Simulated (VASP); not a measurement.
These are PBE GGA, VASP's PBE PAW potentials (set 64) (plane waves; VASP) values and carry that method's errors.

VASP ran on this input.

**POSCAR**
```
SnTe
1
    0.0000000000     3.1600000000     3.1600000000
    3.1600000000     0.0000000000     3.1600000000
    3.1600000000     3.1600000000     0.0000000000
Sn Te
1 1
Direct
  0.0000000000   0.0000000000   0.0000000000
  0.5000000000   0.5000000000   0.5000000000
```

INCAR:
```
SYSTEM = SnTe
PREC = Normal
ENCUT = 500
EDIFF = 1E-8
NELM = 1
ALGO = Exact
LREAL = .FALSE.
LASPH = .TRUE.
ISMEAR = 0
SIGMA = 0.01
GGA = PE
LWAVE = .TRUE.
LCHARG = .FALSE.
NBANDS = 120
LOPTICS = .TRUE.
```

File KPOINTS:
```
Automatic mesh
0
Gamma
6 6 6
0 0 0
```

POTCAR, in this order: Sn_d_GW Te_GW (PBE.64 set). Program: vasp_std. Read from the step before: WAVECAR.

Output of the run:

File OUTCAR:
```
 ion  position               nearest neighbor table
   1  0.000  0.000  0.000-   2 3.16   2 3.16   2 3.16   2 3.16   2 3.16   2 3.16
   2  0.500  0.500  0.500-   1 3.16   1 3.16   1 3.16   1 3.16   1 3.16   1 3.16
  LATTYP: Found a face centered cubic cell.
 ALAT       =     6.3200000000
 Subroutine PRICEL returns:
 Original cell was already a primitive cell.
 Subroutine GETGRP returns: Found 48 space group operations
The static configuration has the point symmetry O_h .
The dynamic configuration has the point symmetry O_h .
 Subroutine INISYM returns: Found 48 space group operations
 Subroutine IBZKPT returns following result:
 Found     16 irreducible k-points:

 Following reciprocal coordinates:
            Coordinates               Weight
  0.000000  0.000000  0.000000      1.000000
  0.166667  0.000000  0.000000      8.000000
  0.333333  0.000000  0.000000      8.000000
  0.500000  0.000000  0.000000      4.000000
  0.166667  0.166667  0.000000      6.000000
  0.333333  0.166667  0.000000     24.000000
  0.500000  0.166667  0.000000     24.000000
 -0.333333  0.166667  0.000000     24.000000
 -0.166667  0.166667  0.000000     12.000000
  0.333333  0.333333  0.000000      6.000000
  0.500000  0.333333  0.000000     24.000000
 -0.333333  0.333333  0.000000     12.000000
  0.500000  0.500000  0.000000      3.000000
  0.500000  0.333333  0.166667     24.000000
 -0.333333  0.333333  0.166667     24.000000
 -0.333333  0.500000  0.166667     12.000000
   k-points           NKPTS =     16   k-points in BZ     NKDIM =     16   number of bands    NBANDS=    120
   number of dos      NEDOS =    301   number of ions     NIONS =      2
   total plane-waves  NPLWV =  13824
   dimension x,y,z NGX =    24 NGY =   24 NGZ =   24
   dimension x,y,z NGXF=    48 NGYF=   48 NGZF=   48
   ions per type =               1   1
   PREC   = normal    normal or accurate (medium, high low for compatibility)
   ISTART =      1    job   : 0-new  1-cont  2-samecut
...
```

OSZICAR:
```
       N       E                     dE             d eps       ncg     rms          rms(c)
DIA:   1    -0.755536492516E+01   -0.75554E+01    0.00000E+00     0   0.000E+00
   1 F= -.75553649E+01 E0= -.75553649E+01  d E =-.785746E-09
 imaginary and real dielectric function
```

File OUTCAR:
```


 plasma frequency squared (from intraband transitions) (eV^2)
  --------------------------------------------------------------------------------------
       0.000       0.000      -0.000
       0.000       0.000      -0.000
       0.000      -0.000       0.000

 plasma frequency squared (from interband transitions, int dw w eps(2)(w)) (eV^2)
  --------------------------------------------------------------------------------------
     505.350       0.000       0.000      -0.000       0.000       0.000
       0.000       0.000     505.350       0.000       0.000       0.000
       0.000      -0.000       0.000      -0.000     505.350       0.000
```
(Selected blocks of OUTCAR.)

File OUTCAR:
```
 val. band max:        5.8352901603   @ k =   0.5000   0.0000   0.0000

 cond. band min:       5.9059754350   @ k =   0.5000   0.0000   0.0000



 k-point     1 :       0.0000    0.0000    0.0000
  band No.  band energies     occupation
      1     -16.0970      2.00000
      2     -16.0970      2.00000
      3     -16.0920      2.00000
      4     -16.0920      2.00000
      5     -16.0920      2.00000
      6      -6.9213      2.00000
      7       1.1037      2.00000
      8       3.6995      2.00000
      9       3.6995      2.00000
     10       3.6995      2.00000
     11       9.1499      0.00000
     12       9.1499      0.00000
     13       9.1500      0.00000
     14      10.6098      0.00000
     15      10.6098      0.00000
     16      10.6098      0.00000
     17      12.6627      0.00000
     18      12.7307      0.00000
     19      12.7307      0.00000
     20      13.7389      0.00000
     21      24.3842      0.00000
     22      24.3842      0.00000
     23      24.3842      0.00000
     24      25.5311      0.00000
     25      25.5311      0.00000
     26      25.5311      0.00000
     27      26.6565      0.00000
     28      26.6565      0.00000
     29      26.6565      0.00000
     30      28.0524      0.00000
     31      28.0524      0.00000
     32      30.2598      0.00000
     33      30.2598      0.00000
     34      30.2598      0.00000
     35      32.4067      0.00000
     36      32.7164      0.00000
     37      32.7165      0.00000
     38      32.7165      0.00000
     39      33.3680      0.00000
     40      35.3549      0.00000
     41      35.4311      0.00000
     42      35.4311      0.00000
     43      37.7579      0.00000
     44      37.7579      0.00000
     45      37.7579      0.00000
     46      37.8773      0.00000
     47      37.8773      0.00000
     48      37.8773      0.00000
     49      38.7771      0.00000
     50      38.7771      0.00000
     51      38.7771      0.00000
     52      39.2654      0.00000
...
```

This step diagonalises the Hamiltonian once, from the orbitals of the step before, to get many empty bands. Its total energy is only as well converged as those orbitals. Unless said otherwise, spin-orbit coupling is left out, though it shifts the bands of the heavy elements here.

The compound is SnTe in the rock salt structure, which distorts at low temperature. The cell was not relaxed at this level.
